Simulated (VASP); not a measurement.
Computed with PBEsol GGA, VASP's PBE PAW potentials (set 64) (plane waves; VASP).

The input files of a VASP run:

### KPOINTS
```
Automatic mesh
0
Gamma
13 13 13
0 0 0
```

**POSCAR**
```
InN
1
    0.0000000000     2.4660532400     2.4660532400
    2.4660532400     0.0000000000     2.4660532400
    2.4660532400     2.4660532400     0.0000000000
In N
1 1
Direct
  0.0000000000   0.0000000000   0.0000000000
  0.2500000000   0.2500000000   0.2500000000
```

INCAR:
```
# general
SYSTEM  = InN
PREC    = Accurate
ENCUT   = 620
LREAL   = .FALSE.
LASPH   = .TRUE.

# electronic loop
EDIFF   = 1E-6
NELM    = 100
ALGO    = Normal
LMAXMIX = 4

# smearing
ISMEAR  = 1
SIGMA   = 0.1

# functional
GGA     = PS

# ions
IBRION  = 2
NSW     = 40
ISIF    = 3
EDIFFG  = -0.02
PSTRESS = 100

# output
LWAVE   = .FALSE.
LCHARG  = .FALSE.
```

POTCAR, in this order: In_d N (PBE.64 set). Program: vasp_std.

**Question.** What will the output report for the number of irreducible k-points (NKPTS), largest plane-wave count, number of space-group operations, FFT grid (NGX, NGY, NGZ)?

**Answer.** 
| Item | Value |
|---|---|
| number of irreducible k-points (NKPTS) | 84 |
| largest plane-wave count | 1067 |
| number of space-group operations | 24 |
| FFT grid (NGX, NGY, NGZ) | 28 × 28 × 28 |

The structure was generated: InN was put into the zinc blende type (F-43m), which need not be its known phase. This run relaxes it under an external pressure of 10 GPa. Symmetry was kept, so distortions that lower it aren't found.
